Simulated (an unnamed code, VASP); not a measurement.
**Cross-check of SiC between VASP and the unnamed code**

Wanted: the spread between two codes on one cell, functional and k mesh. The structure shown is the end of the unnamed-code relaxation below.

Method: plane waves, with VASP 6.6.1 beside it; PBE, in the unnamed code.

### 1. Starting point

Symmetry: F-43m, No. 216, cubic system. The conventional cell has a = 4.380 Å, b = 4.380 Å, c = 4.380 Å, α = 90.00°, β = 90.00°, γ = 90.00°. Nearest to Si lie 4 C at 1.90 Å. Nearest to C lie 4 Si at 1.90 Å. Farther neighbours are not listed.

### 2. The unnamed code: relaxation, PBE

The unnamed code runs on its default PAW (the set named soft_2) files.

This run makes the geometry at which the two programs are then compared.

File input.yaml:

```yaml
crystal:
  lattice:
    - [3.0971277016, 0.0, 0.0]
    - [0.0, 3.0971277016, 0.0]
    - [0.0, 0.0, 4.38]
  atoms:
    - { symbol: Si, position: [0.0, 0.0, 0.0] }
    - { symbol: C, position: [0.5, 0.0, 0.25] }
    - { symbol: Si, position: [0.5, 0.5, 0.5] }
    - { symbol: C, position: [0.0, 0.5, 0.75] }
kpoints:
  mp_grid: { grid: [8, 8, 6] }
scf:
  occupations: { method: fixed }
  max_iter: 120
hamiltonian:
  xc: pbe
output: {}
relax:
  f_tol: 0.01
  max_steps: 40
  cell: { fix: [a, b, angles] }
```

Command:

```
dft run input.yaml --threads 8 --pin off --max-ram 20480MiB --backend cpu --events-out ev --progress --plain --runs-dir out
```

Numbers of over 12 decimals in the logs are rounded to 6 here.

The program printed:

```text
Engine: dft, x86_64-unknown-linux-gnu
Pseudopotentials: kind: paw
Pseudopotential: Si, paw, valence charge 4, recommended cutoff 420 eV (normal), Si.paw
Pseudopotential: C, paw, valence charge 4, recommended cutoff 420 eV (normal), C.paw
Functional definition: PBE
  parameter kappa = 0.804
  parameter beta = 0.066725
  exchange = pbe_x(kappa = kappa, mu = beta*pi^2/3)
  correlation = pbe_c(beta = beta)
Crystal: 4 atoms, lattice volume = 42.014 Å³
Basis set: ecut = 420 eV, 823 PW (Γ), exchange–correlation on 48×48×60 points (8 copies of the dense FFT grid, shifted against one another)
Bands: 12, of which v1, the nominal top of the filled ones, is band 8 counted from 1 (7 counted from 0)
Symmetry: 16 space group operations
Space group: F-43m (ITA 216), of the structure as read, at distance tolerance 3.5e-5 Å
k-points: 60 of 384 (time reversal used)
Non-local potential: Si, projectors of the file, l = 0: 2, l = 1: 2, l = 2: 2
Non-local potential: C, projectors of the file, l = 0: 2, l = 1: 2, l = 2: 1
PAW form: soft (Blöchl's): semilocal exchange-correlation on the pseudo side does not see the compensation charge
PAW one-centre angular grid: Si, 110 points (default); XC on 64 Gauss nodes
PAW one-centre angular grid: C, 110 points (default); XC on 64 Gauss nodes
Initial density: superposition of atomic densities (neutral atoms: chi_scale 0, normalization atom), corrected by the library's trained network
Initial wavefunctions: pseudopotential atomic-orbital guess
Functional: x = pbe(κ = 0.804, μ = 0.219515), c = pbe(β = 0.066725)
SCF iter   1: F=—  HF=-1774.319690 eV  |F-HF|=—  |Δ(HF+E_count)|=         —  Δρ=2.33e-3  dr2=2.41e-3  ethr=1.77e-3  ⟨swp⟩=4.2  Hψ=4144  notcnv=0  defer=116
preconditioner: auto → none  [insulator: Δε(μ)=1.348 eV  Ē_g=11.868 eV  n_scr=6 (ndim 8)  ℏωp=22.9 eV  f_vac=0.000  ε∞_Penn≈4.7]
SCF iter   2: F=—  HF=-1774.319709 eV  |F-HF|=—  |Δ(HF+E_count)|=   1.89e-5  Δρ=8.25e-4  dr2=1.78e-4  ethr=1.50e-5  ⟨swp⟩=2.2  Hψ=1763  notcnv=0  defer=120
SCF iter   3: F=—  HF=-1774.319732 eV  |F-HF|=—  |Δ(HF+E_count)|=   2.31e-5  Δρ=3.50e-4  dr2=1.35e-5  ethr=1.11e-6  ⟨swp⟩=2.0  Hψ=1095  notcnv=0  defer=101
SCF iter   4: F=—  HF=-1774.319786 eV  |F-HF|=—  |Δ(HF+E_count)|=   5.40e-5  Δρ=3.89e-5  dr2=3.85e-7  ethr=8.43e-8  ⟨swp⟩=2.0  Hψ=1182  notcnv=0  defer=81
iter 5 did not close the SCF: its close was put off for the readings that it lacked (scf_convergence_deferred on its scf_iter line)
SCF iter   5: F=-1774.319787 eV  HF=-1774.319787 eV  |F-HF|=5.34e-9  |Δ(HF+E_count)|=   5.11e-7  Δρ=3.39e-6  dr2=2.11e-9  ethr=2.40e-9  ⟨swp⟩=2.0  Hψ=1192  notcnv=0  defer=93
SCF iter   6: F=-1774.319787 eV  HF=-1774.319787 eV  |F-HF|=1.35e-10  |Δ(HF+E_count)|=   5.89e-9  Δρ=4.72e-7  dr2=3.81e-11  ethr=1.32e-11  ⟨swp⟩=1.4  Hψ=2175  notcnv=0
SCF 1 converged in 6 iterations: F = -1774.319787 eV  dr2 = 3.81e-11
  greatest PAW one-centre occupation: 0.643 electrons in one spin orbital (limit 2), on the C atom at site 3 (counted from 0), in its partial waves of l = 0
relax step   1: F+E_penalty+E_count = -1774.31978693 eV  Δ(F+E_penalty+E_count) = +0.000e0 eV  max|allowed force component| = 9.194e-17 eV/Å  Δτ_max = 0.0000 Å  P = -0.037 GPa  Ω = 42.014 Å³  fix = [a, b, alpha, beta, gamma]  reactions: a -0.028, b -0.028 GPa  (6 SCF iters, dr2 threshold 1.00e-7 eV, accepted)
[...]
relax step   2: F+E_penalty+E_count = -1774.31979520 eV  Δ(F+E_penalty+E_count) = -8.268e-6 eV  max|allowed force component| = 4.666e-16 eV/Å  Δτ_max = 0.0000 Å  P = -0.015 GPa  Ω = 42.010 Å³  energy of the carried Pulay correction = +7.380e-6 eV  fix = [a, b, alpha, beta, gamma]  reactions: a -0.015, b -0.015 GPa  (3 SCF iters, dr2 threshold 7.14e-9 eV, accepted)
[...]
relax step   3: F+E_penalty+E_count = -1774.31978535 eV  Δ(F+E_penalty+E_count) = +9.846e-6 eV  max|allowed force component| = 4.163e-16 eV/Å  Δτ_max = 0.0000 Å  P = -0.015 GPa  Ω = 42.010 Å³  fix = [a, b, alpha, beta, gamma]  reactions: a -0.015, b -0.015 GPa  stress off target by 1.55e-2 GPa on what of the cell is left free  SCF on the basis re-selected at this cell (its energy is not comparable with the rows above)  (4 SCF iters)
basis re-selected at this cell: Δ(F+E_penalty+E_count) = +9.846e-6 eV, ΔP = -0.000 GPa vs the last step (what re-selecting the basis moved, of the pressure what is left beyond the Pulay correction that the steps carried, after the strain that the cell walked since its last selection, with what the two solves' SCF thresholds leave and, on support functions, any second-order correction that the steps lacked; it is no m [...]
SCF converged after 4 iterations
Free energy (F): -1774.319785 eV
Harris-Foulkes:  -1774.319785 eV  (|F-HF|=3.18e-12)
Internal energy: -1774.319785 eV  (E = F + TS)
E sigma→0 (E₀):  -1774.319785 eV
Fermi energy:    9.292438 eV
--- Per-component energies (eV) ---
  E_band       = 55.006674
  E_kinetic    = 269.831099
  E_local      = -210.649920  (includes V_loc(G=0)·N_el)
  E_nonlocal   = 103.325539
  E_hartree    = 64.412669
  E_xc         = -210.471254
  E_vxc        = -218.042870  (∫ρ·V_xc dr)
  E_paw        = -1224.042549  (= ΣΔE_a)
  E_vpaw       = -18.282569  (= ΣTr[D̂ρ^β])
  E_aug_tail   = 0.000023  (compensation charges beyond the density's cutoff)
  E_ewald      = -566.725392
  E_smearing   = -0.000000  (= −TS)
  E_closure    = -0.000000  (closes the sum)
  Σ components = -1774.319785   (vs F -1774.319785, Δ=0.00e0)
--- Forces (eV/Å), atoms counted from 1 ---
  atom   1  Si    -0.00000000    -0.00000000    -0.00000000
  atom   2  C      0.00000000     0.00000000    -0.00000000
  atom   3  Si    -0.00000000    -0.00000000    -0.00000000
  atom   4  C      0.00000000     0.00000000    -0.00000000
  max |Σ_I F_I| component: 3.33e-16 eV/Å
--- Stress (GPa, compression-positive) ---
       -0.015465       0.000000       0.000000
        0.000000      -0.015465      -0.000000
        0.000000       0.000000      -0.015471
  P = ⅓ Tr σ = -0.0155 GPa (-0.155 kbar)
--- Relaxed structure (2 steps of the walk, 2 accepted, 1 SCFs on fresh bases) ---
  F+E_penalty+E_count = -1774.31978535 eV   max|allowed force component| = 4.163e-16 eV/Å   (the final SCF, on the basis selected at the relaxed cell)
  cell:  # Å, volume = 42.0097 Å³
    - [3.0971277016, 0.0, 0]
    - [0.0, 3.0971277016, 0]
    - [0, 0, 4.379567]
  atoms:
    - { symbol: Si, position: [0, 0, 0] }
    - { symbol: C, position: [0.5, 0, 0.25] }
    - { symbol: Si, position: [0.5, 0.5, 0.5] }
    - { symbol: C, position: [0, 0.5, 0.75] }
```

Elapsed: 1.6 s, on 8 threads of Intel Xeon at 2.70GHz, shared host; peak memory 0.42 GiB.

In the SCF lines HF is the Harris–Foulkes energy and dr2 the Hartree energy of the density residual, in eV; the loop may stop once dr2 is under the threshold and the program's other checks hold. Hψ counts applications of the Hamiltonian.

### 3. VASP: single point, PBE

The same cell, functional and mesh now go to VASP, with its own data sets.

Lines of VASP's logs that name or quote its potential files are left out.

File INCAR:

```
SYSTEM = SiC
PREC = Accurate
ENCUT = 600
EDIFF = 1E-06
NELM = 120
ISMEAR = 0
SIGMA = 0.01
LREAL = .FALSE.
ALGO = Normal
GGA = PE
NBANDS = 14
LORBIT = 11
LWAVE = .FALSE.
LCHARG = .FALSE.
ISIF = 2
LASPH = .TRUE.
GGA_COMPAT = .FALSE.
EFERMI = MIDGAP
```

File POSCAR:

```
SiC
1.0
    3.0971277016      0.0000000000      0.0000000000
    0.0000000000      3.0971277016      0.0000000000
    0.0000000000      0.0000000000      4.3795670709
Si C
2 2
Direct
    0.0000000000      0.0000000000      0.0000000000
    0.5000000000      0.5000000000      0.5000000000
    0.5000000000      0.0000000000      0.2500000000
    0.0000000000      0.5000000000      0.7500000000
```

File KPOINTS:

```
Automatic mesh
0
Gamma
8 8 6
0 0 0
```

The projector-augmented-wave data sets are Si and C (PBE family, release 64).

Command:

```
mpirun -np 1 vasp_std
```

The program printed:

```text
[banner, memory and clock lines left out]
running    1 mpi-ranks, on    1 nodes
 distrk:  each k-point on    1 cores,    1 groups
 distr:  one band on    1 cores,    1 groups

 POSCAR found type information on POSCAR SiC
 POSCAR found :  2 types and       4 ions
 LDA part: xc-table for (Slater+PW92), standard interpolation
 POSCAR, INCAR and KPOINTS ok, starting setup
 FFT: planning ... GRIDC
 FFT: planning ... GRID_SOFT
 FFT: planning ... GRID
 WAVECAR not read
 entering main loop
       N       E                     dE             d eps       ncg     rms          rms(c)
DAV:   1     0.356712400395E+02    0.35671E+02   -0.78393E+03  1680   0.112E+03
DAV:   2    -0.304699227915E+02   -0.66141E+02   -0.60304E+02  2324   0.185E+02
DAV:   3    -0.337175284576E+02   -0.32476E+01   -0.32289E+01  2286   0.386E+01
DAV:   4    -0.337495417635E+02   -0.32013E-01   -0.32007E-01  1896   0.454E+00
DAV:   5    -0.337499672528E+02   -0.42549E-03   -0.42531E-03  2298   0.491E-01    0.122E+01
DAV:   6    -0.302082533741E+02    0.35417E+01   -0.86917E+00  2118   0.178E+01    0.548E+00
DAV:   7    -0.301405565051E+02    0.67697E-01   -0.98929E-01  2172   0.611E+00    0.243E+00
DAV:   8    -0.301248414034E+02    0.15715E-01   -0.49313E-02  1932   0.152E+00    0.548E-01
DAV:   9    -0.301236316140E+02    0.12098E-02   -0.72083E-03  2166   0.590E-01    0.127E-01
DAV:  10    -0.301238748617E+02   -0.24325E-03   -0.82997E-04  2088   0.187E-01    0.585E-02
DAV:  11    -0.301238929650E+02   -0.18103E-04   -0.11155E-04  2118   0.776E-02    0.140E-02
DAV:  12    -0.301238943746E+02   -0.14096E-05   -0.53437E-06  1980   0.167E-02    0.388E-03
DAV:  13    -0.301238947692E+02   -0.39453E-06   -0.15910E-07  1290   0.306E-03
   1 F= -.30123895E+02 E0= -.30123895E+02  d E =0.000000E+00
```

Parts of OUTCAR (step 3):

```text
ion  position               nearest neighbor table
   1  0.000  0.000  0.000-   3 1.90   4 1.90   4 1.90   3 1.90   2 3.10   2 3.10   2 3.10   2 3.10
                             2 3.10   2 3.10   2 3.10   2 3.10
   2  0.500  0.500  0.500-   3 1.90   4 1.90   3 1.90   4 1.90   1 3.10   1 3.10   1 3.10   1 3.10
                             1 3.10   1 3.10   1 3.10   1 3.10
   3  0.500  0.000  0.250-   1 1.90   2 1.90   2 1.90   1 1.90
   4  0.000  0.500  0.750-   1 1.90   2 1.90   1 1.90   2 1.90

  LATTYP: Found a simple tetragonal cell.
 ALAT       =     3.0971277016
 C/A-ratio  =     1.4140737783

 Subroutine GETGRP returns: Found  8 space group operations
 (whereof  8 operations were pure point group operations)

The static configuration has the point symmetry D_2d.

 Found     60 irreducible k-points:

   k-points           NKPTS =     60   k-points in BZ     NKDIM =     60   number of bands    NBANDS=     14

   dimension x,y,z NGX =    28 NGY =   28 NGZ =   36
   dimension x,y,z NGXF=    56 NGYF=   56 NGZF=   72

   ENCUT  =  600.0 eV  44.10 Ry    6.64 a.u.   6.19  6.19  8.75*2*pi/ulx,y,z

   NELECT =      16.0000    total number of electrons

 k-points in reciprocal lattice and weights: Automatic mesh
   0.00000000  0.00000000  0.00000000       0.003
   0.12500000  0.00000000  0.00000000       0.010
   0.25000000  0.00000000  0.00000000       0.010
   0.37500000  0.00000000  0.00000000       0.010
   0.50000000  0.00000000  0.00000000       0.005
   0.12500000  0.12500000  0.00000000       0.010
   0.25000000  0.12500000  0.00000000       0.021
   0.37500000  0.12500000  0.00000000       0.021
   0.50000000  0.12500000  0.00000000       0.010
[...]
0.50000000  0.37500000  0.50000000       0.010
   0.50000000  0.50000000  0.50000000       0.003

 average (electrostatic) potential at core
       1 -80.5807       2 -80.5807       3 -44.9981       4 -44.9981

 E-fermi :   8.6243

 k-point     1 :       0.0000    0.0000    0.0000
  band No.  band energies     occupation
    ...
      4       4.7826      2.00000
      5       4.7826      2.00000
      6       7.9387      2.00000
      7       7.9387      2.00000
      8       7.9393      2.00000
      9       9.3094      0.00000
     10      12.2085      0.00000
     11      13.9967      0.00000
     12      15.1431      0.00000
     13      15.1434      0.00000
    ...

 k-point     2 :       0.1250    0.0000    0.0000
  band No.  band energies     occupation
    ...
      4       3.7638      2.00000
      5       4.9334      2.00000
      6       7.0289      2.00000
      7       7.5365      2.00000
      8       7.9150      2.00000
      9      10.0388      0.00000
     10      13.1798      0.00000
     11      14.4025      0.00000
     12      15.0802      0.00000
     13      15.2685      0.00000
    ...

 k-point     3 :       0.2500    0.0000    0.0000
  band No.  band energies     occupation
    ...
      4       2.4718      2.00000
      5       5.2540      2.00000
      6       5.3671      2.00000
      7       6.4572      2.00000
      8       7.7792      2.00000
      9      11.0334      0.00000
     10      14.9115      0.00000
     11      15.0847      0.00000
     12      15.6025      0.00000
     13      15.6183      0.00000
    ...

  Total       -0.0527511     -0.0527511     -0.0530610      0.0000000      0.0000000      0.0000000
  in kB       -2.0118358     -2.0118358     -2.0236557      0.0000000      0.0000000      0.0000000
  external PRESSURE =      -2.0157758 kB  Pullay stress =       0.0000000 kB

  energy-cutoff  :      600.00
  volume of cell :       42.01
      direct lattice vectors                 reciprocal lattice vectors
     3.097127702  0.000000000  0.000000000     0.322879809  0.000000000  0.000000000
     0.000000000  3.097127702  0.000000000     0.000000000  0.322879809  0.000000000
     0.000000000  0.000000000  4.379567071     0.000000000  0.000000000  0.228333071

 POSITION                                       TOTAL-FORCE (eV/Angst)
 -----------------------------------------------------------------------------------
      0.00000      0.00000      0.00000         0.000000     -0.000000      0.000000
      1.54856      1.54856      2.18978        -0.000000     -0.000000      0.000000
      1.54856      0.00000      1.09489         0.000000      0.000000      0.000000
      0.00000      1.54856      3.28468         0.000000      0.000000     -0.000000
 -----------------------------------------------------------------------------------
    total drift:                                0.000000     -0.000000      0.000000

  FREE ENERGIE OF THE ION-ELECTRON SYSTEM (eV)
  ---------------------------------------------------
  free  energy   TOTEN  =       -30.1238947692 eV

  energy  without entropy=      -30.1238947692  energy(sigma->0) =      -30.12389477

 total charge
# of ion       s       p       d       tot
------------------------------------------
    1        0.706   0.961   0.000   1.667
    2        0.706   0.961   0.000   1.667
    3        0.834   1.696   0.000   2.530
    4        0.834   1.696   0.000   2.530
--------------------------------------------------
tot          3.081   5.312   0.000   8.393

[... 3 further parts left out ...]
```

The run ends at a pressure of -0.20 GPa.

### 4. Comparison

Known differences besides the potentials themselves: fixed occupations in the unnamed code, narrow Gaussian smearing in VASP; the cutoff is 420 eV in the unnamed code and 600 eV in VASP; the unnamed code's pressure holds a Pulay correction, VASP's none. Total energies have different zeros and are not compared.

Compared:

| quantity | unnamed code | VASP | difference |
| --- | --- | --- | --- |
| pressure (GPa) | -0.02 | -0.20 | +0.19 |
| gap on the k mesh (eV) | 1.372 | 1.370 | +0.002 |

A gap on the mesh is an upper bound, since the band edges may lie between its points.

### 5. What came out

* difference in gap on the k mesh (single point, PBE): 0.0016 eV

What this shows: The difference in gap on the k mesh is 0.0016 eV (single point, PBE), within the 0.08 eV picked in this series as the mark of a large difference. How closely two codes agree says nothing of how well the functional describes the real material.

[Lines on the potential files, build, host, timing and source positions are cut from VASP's logs without a mark.]

[Logs are printed without paths, hosts, clocks, repeated set-up lines and the standing remarks that a program may print on its own settings, such as how far it seeks lower states.]

[Hosts, paths, dates, database ids (printed as entryN), source tags and the programs' standing remarks are cut or masked in the printed files.]

[VASP runs that did not converge can be left out without a line of their own.]
